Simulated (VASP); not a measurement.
# CdBrCl: screened Coulomb integrals of an active space by constrained RPA

CdBrCl, molecule in box, 3 atoms in the cell. LDA, constrained RPA for the effective Coulomb interaction; PAW potentials Cl_GW, Cd_GW, Br_GW (LDA set).

Target states: HOMO-1 to LUMO; Empty bands asked for: 120; Cutoff of the response function (eV): 90.

## Input

INCAR.step1:
```
SYSTEM = CdBrCl
ENCUT    = 350            ! plane-wave cutoff, eV
PREC     = Accurate       ! precision mode
ISMEAR   = -1             ! smearing method
SIGMA    = 0.02           ! smearing width, eV
LASPH    = .TRUE.         ! aspherical terms in the spheres
EDIFF    = 1E-7           ! SCF threshold, eV
GGA      = CA             ! functional
ALGO     = Normal         ! electronic algorithm
NELM     = 150            ! most SCF steps
LWAVE    = .TRUE.         ! write WAVECAR
LCHARG   = .FALSE.        ! write CHGCAR
```

INCAR.step2, as INCAR.step1 but for:
```
- ALGO = Normal
- NELM = 150
+ ALGO = Exact
+ NELM = 1
+ NBANDS = 133
+ LOPTICS = .TRUE.
```

INCAR.step3:
```
SYSTEM = CdBrCl
ENCUT    = 350            ! plane-wave cutoff, eV
PREC     = Accurate       ! precision mode
ISMEAR   = -1             ! smearing method
SIGMA    = 0.02           ! smearing width, eV
LASPH    = .TRUE.         ! aspherical terms in the spheres
GGA      = CA             ! functional
ALGO     = CRPA           ! electronic algorithm
NBANDS   = 136            ! bands
ENCUTGW  = 90             ! cutoff of the response function
PRECFOCK = Fast         
LOCALIZED_BASIS= BLOCH        
LWAVE    = .FALSE.        ! write WAVECAR
LCHARG   = .FALSE.        ! write CHGCAR
NCRPA_BANDS= 12 13 14     
NTARGET_STATES= 12 13 14      
```

KPOINTS:
```
k-points
0
Gamma
  1 1 1
```

POSCAR:
```
CdBrCl
1.0
    5.9700000000      0.0000000000      0.0000000000
    0.0000000000      9.4500000000      0.0000000000
    0.0000000000      0.0000000000      6.0000000000
Cl Cd Br
1 1 1
Direct
    0.5813986600      0.7355555600      0.5834333300
    0.5021691800      0.5064127000      0.5022500000
    0.4186013400      0.2644444400      0.4165666700
```

Commands (each step's output is kept before the next begins):
```
cat potpaw_LDA.64/Cl_GW/POTCAR potpaw_LDA.64/Cd_GW/POTCAR potpaw_LDA.64/Br_GW/POTCAR > POTCAR
cp INCAR.step1 INCAR
mpirun -np 4 vasp_std > vasp.out
cp INCAR.step2 INCAR
mpirun -np 4 vasp_std > vasp.out
cp INCAR.step3 INCAR
mpirun -np 4 vasp_std > vasp.out
```

## Result

- Screened Coulomb integral, mean over all pairs of target states (eV): 5.41
- Bare Coulomb integral, mean over all pairs (eV): 8.07
- Screened exchange between different states, mean (eV): 0.22
- Bare exchange between different states, mean (eV): 0.28

Target levels:

| Band | Energy (eV) | Occupation |
|---|---|---|
| 12 | -5.53 | 1.00 |
| 13 | -5.52 | 1.00 |
| 14 | -1.87 | 0.00 |

Screened density-density integrals (eV):

| Band | 12 | 13 | 14 |
|---|---|---|---|
| 12 | 6.71 | 5.89 | 4.68 |
| 13 | 5.89 | 6.67 | 4.68 |
| 14 | 4.68 | 4.68 | 4.82 |

Screened exchange integrals (eV):

| Band | 12 | 13 | 14 |
|---|---|---|---|
| 12 | 6.71 | 0.40 | 0.14 |
| 13 | 0.40 | 6.67 | 0.13 |
| 14 | 0.14 | 0.13 | 4.82 |

Bare density-density integrals (eV):

| Band | 12 | 13 | 14 |
|---|---|---|---|
| 12 | 10.43 | 9.39 | 6.57 |
| 13 | 9.39 | 10.36 | 6.57 |
| 14 | 6.57 | 6.57 | 6.82 |

Limits: the molecule sits in a small periodic box, whose images bear on all the integrals, and no larger one was tried.

VASP 6.6.1 took 64 s on 4 cores (Intel Xeon Platinum 8488C (Sapphire Rapids)), a shared host.
